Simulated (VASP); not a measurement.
# BW (F-43m) in VASP: further runs

One crystal, BW, is run at these levels: r2SCAN; tasks: single point.

All numbers are computed with VASP 6.6.1; they aren't measurements. Logs are shortened: lines on timing, memory, paths and dates and some standing lists are left out, and cuts for length are marked.

## 1. The structure

Symmetry: F-43m, No. 216, cubic system. The conventional cell has a = 4.821 Å, b = 4.821 Å, c = 4.821 Å, α = 90.00°, β = 90.00°, γ = 90.00°. Around B (site symmetry -43m) lie 4 W at 2.09 Å. W (site symmetry -43m) is surrounded by 4 B at 2.09 Å.

The cell was built by a generator and needn't be a form met in nature.

## 2. Single point, r2SCAN

POSCAR reads:

```
BW
1.0
    0.0000000000      2.4106855396      2.4106855396
    2.4106855396      0.0000000000      2.4106855396
    2.4106855396      2.4106855396      0.0000000000
B W
1 1
Direct
    0.0000000000      0.0000000000      0.0000000000
    0.7500000000      0.7500000000      0.7500000000
```

INCAR.step1 reads:

```
SYSTEM = BW
PREC = Accurate ; ENCUT = 520
ISMEAR = 0 ; SIGMA = 0.1
LREAL = .False. ; LASPH = .True.
NELM = 60 ; NBANDS = 16
GGA = PE ; ALGO = Normal
EDIFF = 1E-4 ; LWAVE = .True.
LCHARG = .False.
```

INCAR.step2 reads:

```
SYSTEM = BW
PREC = Accurate ; ENCUT = 520
EDIFF = 1E-6 ; ISMEAR = 0
SIGMA = 0.1 ; LREAL = .False.
LASPH = .True. ; NELM = 60
ALGO = Normal ; ISIF = 2
LWAVE = .False. ; LCHARG = .False.
METAGGA = R2SCAN ; LMIXTAU = .True.
NBANDS = 16 ; ISTART = 1
```

KPOINTS reads:

```
Automatic mesh
0
Gamma
  6 6 6
  0 0 0
```

Potentials or basis: VASP PAW PBE potentials, release 64 (B, W_sv).

Started as:

```bash
$ cat potpaw_PBE.64/B/POTCAR potpaw_PBE.64/W_sv/POTCAR > POTCAR
$ cp INCAR.step1 INCAR
$ mpirun -np 1 vasp_std > vasp.out
$ cp INCAR.step2 INCAR
$ mpirun -np 1 vasp_std > vasp.out
```

OUTCAR:

```text
SYSTEM = BW
   PREC = Accurate
   ENCUT = 520
   EDIFF = 1E-6
   ISMEAR = 0
   LREAL = .False.
   LASPH = .True.
   NELM = 60
   ISIF = 2
   METAGGA = R2SCAN
   ISTART = 1

 ion  position               nearest neighbor table
   1  0.000  0.000  0.000-   2 2.09   2 2.09   2 2.09   2 2.09
   2  0.750  0.750  0.750-   1 2.09   1 2.09   1 2.09   1 2.09

  LATTYP: Found a face centered cubic cell.
 ALAT       =     4.8213710792

  Lattice vectors:

 A1 = (   0.0000000000,   2.4106855396,   2.4106855396)
 A2 = (   2.4106855396,   0.0000000000,   2.4106855396)
 A3 = (   2.4106855396,   2.4106855396,   0.0000000000)

Analysis of symmetry for initial positions (statically):
=====================================================================
 Subroutine PRICEL returns:
 Original cell was already a primitive cell.

 Routine SETGRP: Setting up the symmetry group for a
 face centered cubic supercell.

 Subroutine GETGRP returns: Found 24 space group operations
 (whereof 24 operations were pure point group operations)
 out of a pool of 48 trial point group operations.

The static configuration has the point symmetry T_d .

Analysis of symmetry for dynamics (positions and initial velocities):
=====================================================================
 Subroutine PRICEL returns:
 Original cell was already a primitive cell.

 Routine SETGRP: Setting up the symmetry group for a
 face centered cubic supercell.

 Subroutine GETGRP returns: Found 24 space group operations
 (whereof 24 operations were pure point group operations)
 out of a pool of 48 trial point group operations.

The dynamic configuration has the point symmetry T_d .

 Subroutine INISYM returns: Found 24 space group operations
 (whereof 24 operations are pure point group operations),
 and found     1 'primitive' translations

----------------------------------------------------------------------------------------

                                     Primitive cell

  volume of cell :      28.0189

  direct lattice vectors                    reciprocal lattice vectors
     0.000000000  2.410685540  2.410685540    -0.207409881  0.207409881  0.207409881
     2.410685540  0.000000000  2.410685540     0.207409881 -0.207409881  0.207409881
     2.410685540  2.410685540  0.000000000     0.207409881  0.207409881 -0.207409881

  length of vectors
     3.409224185  3.409224185  3.409224185     0.359244451  0.359244451  0.359244451

  position of ions in fractional coordinates (direct lattice)
     0.000000000  0.000000000  0.000000000
     0.750000000  0.750000000  0.750000000

  ion indices of the primitive-cell ions
   primitive index   ion index
                 1           1
                 2           2

----------------------------------------------------------------------------------------

 KPOINTS: Automatic mesh

Automatic generation of k-mesh.
 Grid dimensions read from file:
 generate k-points for:    6    6    6

 Generating k-lattice:

  Cartesian coordinates                     Fractional coordinates (reciprocal lattice)
    -0.034568313  0.034568313  0.034568313     0.166666667  0.000000000  0.000000000
     0.034568313 -0.034568313  0.034568313     0.000000000  0.166666667  0.000000000
     0.034568313  0.034568313 -0.034568313     0.000000000  0.000000000  0.166666667

  Length of vectors
     0.059874075  0.059874075  0.059874075

  Shift w.r.t. Gamma in fractional coordinates (k-lattice)
     0.000000000  0.000000000  0.000000000

 Subroutine IBZKPT returns following result:
 ===========================================

 Found     16 irreducible k-points:

 Following reciprocal coordinates:
            Coordinates               Weight
  0.000000  0.000000  0.000000      1.000000
  0.166667  0.000000  0.000000      8.000000
  0.333333  0.000000  0.000000      8.000000
  0.500000  0.000000  0.000000      4.000000
  0.166667  0.166667  0.000000      6.000000
  0.333333  0.166667  0.000000     24.000000
[... 8 lines left out ...]
 -0.333333  0.333333  0.166667     24.000000
 -0.333333  0.500000  0.166667     12.000000
   k-points           NKPTS =     16   k-points in BZ     NKDIM =     16   number of bands    NBANDS=     16
   number of dos      NEDOS =    301   number of ions     NIONS =      2
   total plane-waves  NPLWV =  21952
   dimension x,y,z NGX =    28 NGY =   28 NGZ =   28
   dimension x,y,z NGXF=    56 NGYF=   56 NGZF=   56
   ions per type =               1   1
   NGX,Y,Z   is equivalent  to a cutoff of  13.65, 13.65, 13.65 a.u.
   NGXF,Y,Z  is equivalent  to a cutoff of  27.31, 27.31, 27.31 a.u.
 SYSTEM =  BW
   PREC   = accura    normal or accurate (medium, high low for compatibility)
   ISTART =      1    job   : 0-new  1-cont  2-samecut
   ICHARG =      0    charge: 1-file 2-atom 10-const
   ISPIN  =      1    spin polarized calculation?
   LNONCOLLINEAR =      F non collinear calculations
   LSORBIT =      F    spin-orbit coupling
   LASPH  =      T    aspherical Exc in radial PAW
   ENCUT  =  520.0 eV  38.22 Ry    6.18 a.u.   6.34  6.34  6.34*2*pi/ulx,y,z
   NELM   =     60;   NELMIN=  2; NELMDL=  0     # of ELM steps
   EDIFF  = 0.1E-05   stopping-criterion for ELM
   LREAL  =      F    real-space projection
   EDIFFG = 0.1E-04   stopping-criterion for IOM
   NSW    =      0    number of steps for IOM
   IBRION =     -1    ionic relax: 0-MD 1-quasi-New 2-CG
   NFREE  =      0    steps in history (QN), initial steepest desc. (CG)
   ISIF   =      2    stress and relaxation
   ISYM   =      2    0-nonsym 1-usesym 2-fastsym
   POTIM  = 0.5000    time-step for ionic-motion
   TEBEG  =    0.0;   TEEND  =   0.0 temperature during run
   PSTRESS=    0.0 pullay stress
   NELECT =      17.0000    total number of electrons
   NUPDOWN=      -1.0000    fix difference up-down
   EMIN   =  10.00;   EMAX   =-10.00  energy-range for DOS
   EFERMI =   0.00;   METHOD = LEGACY
   ISMEAR =     0;   SIGMA  =   0.10  broadening in eV -4-tet -1-fermi 0-gaus
   EFERMI_NEDOS =   21; number of points for ismear=-14 and -15
   IALGO  =     38    algorithm
   IMIX   =      4    mixing-type and parameters
     AMIX     =   0.40;   BMIX     =  1.00
     AMIX_MAG =   1.60;   BMIX_MAG =  1.00
  volume/ion in A,a.u.               =      14.01        94.54
  Fermi-wavevector in a.u.,A,eV,Ry     =   1.385928  2.619024 26.134011  1.920796
  Thomas-Fermi vector in A             =   2.510292
   LORBIT       =      0    0 simple, 1 ext, 2 COOP (PROOUT), +10 PAW based schemes
   METAGGA = R2SCAN    functional components
   LHFCALC =     F    Hartree Fock is set to
   AEXX    =    0.0000 exact exchange contribution
   IVDW    =     0    specifies the selected vdW correction
   LEPSILON=     F    determine dielectric tensor
   LRPA    =     F    only Hartree local field effects (RPA)
 non-spin polarized calculation
 Gauss-broadening in eV      SIGMA  =   0.10
  energy-cutoff  :      520.00
  volume of cell :       28.02
 maximum number of plane-waves:       769
 NGX is ok and might be reduce to    28
   NGX = 13   NGY = 13   NGZ = 13

 number of electron      16.9999998 magnetization

 Free energy of the ion-electron system (eV)
  ---------------------------------------------------
  ext. energy  EPLUGINS =         0.00000000
  ---------------------------------------------------
  free energy    TOTEN  =       -56.87998621 eV

  energy without entropy =      -56.86650739  energy(sigma->0) =      -56.87324680

 E-fermi :   6.8541     XC(G=0): -12.7039

 val. band max:        6.8298465821   @ k =   0.5000   0.3333   0.0000
 cond. band min:       6.9744154882   @ k =  -0.1667   0.1667   0.0000
 fundamental gap:      0.1445689061
 Fermi energy:         6.8540946708

 k-point     1 :       0.0000    0.0000    0.0000
  band No.  band energies     occupation
      1     -69.0828      2.00000
      2     -32.5655      2.00000
      3     -32.5655      2.00000
      4     -32.5655      2.00000
      5      -3.7234      2.00000
      6       3.1431      2.00000
[... 8 lines left out ...]
     15      22.1758      0.00000
     16      22.1758      0.00000

 k-point     2 :       0.1667    0.0000    0.0000
  band No.  band energies     occupation
      1     -69.0803      2.00000
      2     -32.6235      2.00000
      3     -32.5748      2.00000
      4     -32.5748      2.00000
      5      -3.1249      2.00000
      6       2.8625      2.00000
[... 8 lines left out ...]
     15      19.0857      0.00000
     16      21.9304      0.00000

 k-point     3 :       0.3333    0.0000    0.0000
  band No.  band energies     occupation
      1     -69.0750      2.00000
      2     -32.7378      2.00000
      3     -32.5932      2.00000
      4     -32.5932      2.00000
      5      -1.7999      2.00000
      6       2.7097      2.00000
[... 8 lines left out ...]
     15      19.4241      0.00000
     16      23.2103      0.00000

 k-point     4 :       0.5000    0.0000    0.0000
  band No.  band energies     occupation
      1     -69.0724      2.00000
      2     -32.7941      2.00000
      3     -32.6023      2.00000
      4     -32.6023      2.00000
      5      -1.1276      2.00000
      6       3.1407      2.00000
[... 8 lines left out ...]
     15      21.7026      0.00000
     16      24.2592      0.00000
[... 172 lines left out ...]
 k-point    14 :       0.5000    0.3333    0.1667
  band No.  band energies     occupation
      1     -69.0716      2.00000
      2     -32.7381      2.00000
      3     -32.6631      2.00000
      4     -32.6225      2.00000
      5      -0.7205      2.00000
      6       2.3141      2.00000
[... 8 lines left out ...]
     15      19.7441      0.00000
     16      22.2352      0.00000

 k-point    15 :      -0.3333    0.3333    0.1667
  band No.  band energies     occupation
      1     -69.0698      2.00000
      2     -32.7475      2.00000
      3     -32.6895      2.00000
      4     -32.6363      2.00000
      5      -0.1875      2.00000
      6       2.8829      2.00000
[... 8 lines left out ...]
     15      21.7062      0.00000
     16      22.4591      0.00000

 k-point    16 :      -0.3333    0.5000    0.1667
  band No.  band energies     occupation
      1     -69.0690      2.00000
      2     -32.7522      2.00000
      3     -32.6874      2.00000
      4     -32.6578      2.00000
      5       0.0760      2.00000
      6       2.1191      2.00000
[... 8 lines left out ...]
     15      21.1484      0.00000
     16      22.8536      0.00000

------------------------ aborting loop because EDIFF is reached ----------------------------------------

  FORCE on cell =-STRESS in cart. coord.  units (eV):
  Direction    XX          YY          ZZ          XY          YZ          ZX
  --------------------------------------------------------------------------------------
  -------------------------------------------------------------------------------------
  Total        0.1044332      0.1044332      0.1044332      0.0000000     -0.0000000      0.0000000
  in kB        5.9716945      5.9716945      5.9716945      0.0000000     -0.0000000      0.0000000
  external PRESSURE =       5.9716945 kB  Pullay stress =       0.0000000 kB

 VOLUME and BASIS-vectors are now :
 -----------------------------------------------------------------------------
  energy-cutoff  :      520.00
  volume of cell :       28.02
      direct lattice vectors                 reciprocal lattice vectors
     0.000000000  2.410685540  2.410685540    -0.207409881  0.207409881  0.207409881
     2.410685540  0.000000000  2.410685540     0.207409881 -0.207409881  0.207409881
     2.410685540  2.410685540  0.000000000     0.207409881  0.207409881 -0.207409881

 POSITION                                       TOTAL-FORCE (eV/Angst)
 -----------------------------------------------------------------------------------
      0.00000      0.00000      0.00000         0.000000      0.000000      0.000000
      3.61603      3.61603      3.61603        -0.000000     -0.000000     -0.000000
 -----------------------------------------------------------------------------------
    total drift:                               -0.000000     -0.000000     -0.000000

  FREE ENERGIE OF THE ION-ELECTRON SYSTEM (eV)
  ---------------------------------------------------
  free  energy   TOTEN  =       -56.8799862128 eV

  energy  without entropy=      -56.8665073915  energy(sigma->0) =      -56.87324680
```

Run time: 22 s. Hardware: 1 thread of Intel Xeon Platinum 8488C (Sapphire Rapids), shared host; peak memory 0.16 GiB.

What came out:

- Free energy: -56.8800 eV
- Pressure: 0.6 GPa
- Band gap on the k mesh: none (metal or under the smearing width)

Caveat: the k mesh is coarse (spacing up to 0.38 Å⁻¹), so the values aren't converged; the PAW data sets were made with another functional, which shifts forces and pressure a little.

[end of part 1 of 2]
